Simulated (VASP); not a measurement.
Calculation: PBEsol GGA, VASP's PBE PAW potentials (set 64) (plane waves; VASP 6.6.1).

The input files of a VASP run:

**POSCAR**
```
MoSe2
1
    1.5295514640    -2.6492637380     0.0000000000
    1.5295514640     2.6492637380    -0.0000000000
    0.0000000000    -0.0000000000    11.4338191057
Mo Se
2 4
Direct
  0.3333330000   0.6666670000   0.2500000000
  0.6666670000   0.3333330000   0.7500000000
  0.3333330000   0.6666670000   0.8975277503
  0.6666670000   0.3333330000   0.3975277503
  0.6666670000   0.3333330000   0.1024722497
  0.3333330000   0.6666670000   0.6024722497
```

**INCAR**
```
ALGO  =  Normal
EDIFF  =  1E-6
EDIFFG  =  -0.02
ENCUT  =  500
GGA  =  PS
IBRION  =  2
ISIF  =  3
ISMEAR  =  1
LASPH  =  .TRUE.
LCHARG  =  .FALSE.
LMAXMIX  =  4
LREAL  =  .FALSE.
LWAVE  =  .FALSE.
NELM  =  100
NSW  =  40
PREC  =  Accurate
PSTRESS  =  300
SIGMA  =  0.1
SYSTEM  =  MoSe2
```

File KPOINTS:
```
Regular mesh
0
G
 11 11 3
```

POTCAR, in this order: Mo_sv Se (PBE.64 set). Program: vasp_std.

Output

**OUTCAR**
```
 ion  position               nearest neighbor table
   1  0.333  0.667  0.250-   4 2.44   5 2.44   4 2.44   5 2.44   4 2.44   5 2.44
   2  0.667  0.333  0.750-   3 2.44   6 2.44   3 2.44   6 2.44   3 2.44   6 2.44
   3  0.333  0.667  0.898-   2 2.44   2 2.44   2 2.44
   4  0.667  0.333  0.398-   1 2.44   1 2.44   1 2.44
   5  0.667  0.333  0.102-   1 2.44   1 2.44   1 2.44
   6  0.333  0.667  0.602-   2 2.44   2 2.44   2 2.44
  LATTYP: Found a hexagonal cell.
 ALAT       =     3.0591054304
 C/A-ratio  =     3.7376348628
 Subroutine PRICEL returns:
 Original cell was already a primitive cell.
 Subroutine GETGRP returns: Found 24 space group operations
The static configuration has the point symmetry D_3d.
 The point group associated with its full space group is D_6h.
The dynamic configuration has the point symmetry D_3d.
 Subroutine INISYM returns: Found 24 space group operations
 Subroutine IBZKPT returns following result:
 Found     32 irreducible k-points:

 Following reciprocal coordinates:
            Coordinates               Weight
  0.000000  0.000000  0.000000      1.000000
  0.090909  0.000000  0.000000      6.000000
  0.181818  0.000000  0.000000      6.000000
  0.272727 -0.000000  0.000000      6.000000
  0.363636  0.000000  0.000000      6.000000
  0.454545  0.000000  0.000000      6.000000
  0.090909  0.090909  0.000000      6.000000
  0.181818  0.090909  0.000000     12.000000
  0.272727  0.090909  0.000000     12.000000
  0.363636  0.090909  0.000000     12.000000
  0.454545  0.090909  0.000000      6.000000
  0.181818  0.181818  0.000000      6.000000
  0.272727  0.181818  0.000000     12.000000
  0.363636  0.181818  0.000000     12.000000
  0.272727  0.272727  0.000000      6.000000
  0.363636  0.272727  0.000000      6.000000
  0.000000  0.000000  0.333333      2.000000
  0.090909  0.000000  0.333333     12.000000
...
```

File OSZICAR:
```
       N       E                     dE             d eps       ncg     rms          rms(c)
DAV:   1     0.449451270909E+03    0.44945E+03   -0.29154E+04  2160   0.157E+03
DAV:   2    -0.177249603830E+02   -0.46718E+03   -0.45722E+03  2387   0.406E+02
DAV:   3    -0.425626645334E+02   -0.24838E+02   -0.24623E+02  2484   0.794E+01
DAV:   4    -0.430352014924E+02   -0.47254E+00   -0.47002E+00  2378   0.104E+01
DAV:   5    -0.430449045186E+02   -0.97030E-02   -0.96957E-02  2516   0.131E+00    0.352E+01
DAV:   6    -0.417853433375E+02    0.12596E+01   -0.68664E+00  2389   0.153E+01    0.116E+01
DAV:   7    -0.416743528733E+02    0.11099E+00   -0.46588E+00  2229   0.957E+00    0.730E+00
DAV:   8    -0.414142604210E+02    0.26009E+00   -0.14096E+00  2332   0.616E+00    0.196E+00
DAV:   9    -0.414186792468E+02   -0.44188E-02   -0.75720E-02  2463   0.133E+00    0.110E+00
DAV:  10    -0.414145474253E+02    0.41318E-02   -0.24676E-02  2426   0.956E-01    0.128E-01
DAV:  11    -0.414145843612E+02   -0.36936E-04   -0.72775E-04  2392   0.165E-01    0.259E-02
DAV:  12    -0.414145736218E+02    0.10739E-04   -0.66604E-05  2495   0.454E-02    0.173E-02
DAV:  13    -0.414145754620E+02   -0.18402E-05   -0.64651E-06  2120   0.127E-02    0.417E-03
DAV:  14    -0.414145754183E+02    0.43697E-07   -0.79194E-07  1559   0.479E-03
   1 F= -.24063705E+02 E0= -.24063950E+02  d E =-.240637E+02
       N       E                     dE             d eps       ncg     rms          rms(c)
DAV:   1    -0.414145284879E+02    0.46974E-04   -0.37593E-02  2061   0.136E+00    0.167E-01
DAV:   2    -0.414138917450E+02    0.63674E-03   -0.34603E-03  2305   0.300E-01    0.944E-02
DAV:   3    -0.414137279341E+02    0.16381E-03   -0.86462E-04  2433   0.167E-01    0.663E-02
DAV:   4    -0.414136744955E+02    0.53439E-04   -0.18552E-04  2419   0.754E-02    0.419E-02
DAV:   5    -0.414136727295E+02    0.17660E-05   -0.29526E-05  2464   0.300E-02    0.841E-03
DAV:   6    -0.414136725506E+02    0.17888E-06   -0.62542E-07  1531   0.468E-03
   2 F= -.24063777E+02 E0= -.24064022E+02  d E =-.718846E-04
       N       E                     dE             d eps       ncg     rms          rms(c)
DAV:   1    -0.414142167058E+02   -0.54398E-03   -0.55310E-03  2033   0.521E-01    0.644E-02
DAV:   2    -0.414141237266E+02    0.92979E-04   -0.51282E-04  2291   0.115E-01    0.367E-02
DAV:   3    -0.414141001632E+02    0.23563E-04   -0.12772E-04  2405   0.643E-02    0.254E-02
DAV:   4    -0.414140925655E+02    0.75977E-05   -0.27590E-05  2419   0.291E-02    0.161E-02
DAV:   5    -0.414140921017E+02    0.46384E-06   -0.44086E-06  2028   0.116E-02
   3 F= -.24063818E+02 E0= -.24064063E+02  d E =-.113341E-03
```

File OUTCAR:
```
------------------------ aborting loop because EDIFF is reached ----------------------------------------
  FORCE on cell =-STRESS in cart. coord.  units (eV):
  Direction    XX          YY          ZZ          XY          YZ          ZX
  --------------------------------------------------------------------------------------
  Total       17.2909308     17.2909750     17.3026945     -0.0000000      0.0000000     -0.0000000
  in kB      298.9739078    298.9746718    299.1773113     -0.0000000      0.0000000     -0.0000000
  external PRESSURE =      -0.9580364 kB  Pullay stress =     300.0000000 kB
  volume of cell :       92.66
      direct lattice vectors                 reciprocal lattice vectors
     1.528935803 -2.648197876  0.000000000     0.327024849 -0.188807643  0.000000000
     1.528935803  2.648197876  0.000000000     0.327024849  0.188807643  0.000000000
     0.000000000  0.000000000 11.442633497     0.000000000  0.000000000  0.087392470
  FREE ENERGIE OF THE ION-ELECTRON SYSTEM (eV)
  ---------------------------------------------------
  free  energy   TOTEN  =       -41.4140921017 eV

  energy  without entropy=      -41.4148282315  energy(sigma->0) =      -41.41433748
  enthalpy is  TOTEN    =       -24.0638180318 eV   P V=       17.3502740698

 reached required accuracy - stopping structural energy minimisation
```
(Selected blocks of OUTCAR.)

### CONTCAR
```
MoSe2
   1.00000000000000
     1.5289358030339277   -2.6481978760242089    0.0000000000000000
     1.5289358030339277    2.6481978760242089    0.0000000000000000
     0.0000000000000000    0.0000000000000000   11.4426334972705863
  Mo              Se
     2     4
Direct
     0.3333330000000032    0.6666669999999968    0.2500000000000000
     0.6666669999999968    0.3333330000000032    0.7500000000000000
     0.3333330000000032    0.6666669999999968    0.8975776849779041
     0.6666669999999968    0.3333330000000032    0.3975776849779041
     0.6666669999999968    0.3333330000000032    0.1024223150220959
     0.3333330000000032    0.6666669999999968    0.6024223150220959
```

Without a dispersion term in the relaxation, distances and binding between the weakly bound layers, chains or molecules are unreliable, and so is what depends on them.

The compound is MoSe2 in the 2H layered structure. This run relaxes it under an external pressure of 30 GPa. Symmetry was kept, so distortions that lower it aren't found.
